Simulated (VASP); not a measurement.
An input for the unnamed code (written as the equivalent of a VASP run, and not itself run):

Unnamed-code input:
```yaml
crystal:
  lattice:
    - [0.0000000, 1.7867216, 1.7867216]
    - [1.7867216, 0.0000000, 1.7867216]
    - [1.7867216, 1.7867216, 0.0000000]
  atoms:
    - { symbol: C, position: [-0.0139921, 0.0139921, -0.0139921] }
    - { symbol: C, position: [0.2500000, 0.2500000, 0.2500000] }
kpoints:
  mp_grid: { grid: [12, 12, 12] }
hamiltonian:
  xc: pbe
  pseudopotentials: { kind: paw }
scf:
  occupations: { method: gaussian, width: 0.05 }
  max_iter: 100
output: { forces: true, stress: true, eigenvalues: true }
```

Problem. Translate this input to VASP (INCAR, KPOINTS, POSCAR, choice of POTCAR).

Solution. Several could match; the one computed here: 
INCAR:
```
ALGO = Normal
EDIFF = 1E-7
ENCUT = 600
GGA = PE
ISIF = 2
ISMEAR = 0
LASPH = .TRUE.
LCHARG = .FALSE.
LREAL = .FALSE.
LWAVE = .FALSE.
NELM = 100
PREC = Accurate
SIGMA = 0.05
SYSTEM = C
```

File KPOINTS:
```
Automatic mesh
0
Gamma
12 12 12
0 0 0
```

### POSCAR
```
C
1
   -0.0000000000     1.7867216391     1.7867216391
    1.7867216391     0.0000000000     1.7867216391
    1.7867216391     1.7867216391     0.0000000000
C
2
Direct
 -0.0139921068   0.0139921068  -0.0139921068
  0.2500000000   0.2500000000   0.2500000000
```

POTCAR, in this order: C (PBE.64 set). Program: vasp_std.

The two are equivalent in intent, not identical: each code has its own PAW files, so the cut-off isn't converted (ENCUT is set for VASP's; basis.ecutwfc is left out, and the unnamed code then takes the one that its files recommend); the unnamed code stops its SCF on the density residual and VASP on the energy change (EDIFF).

The compound is C in the diamond structure. This cell was strained or had an atom moved on purpose.
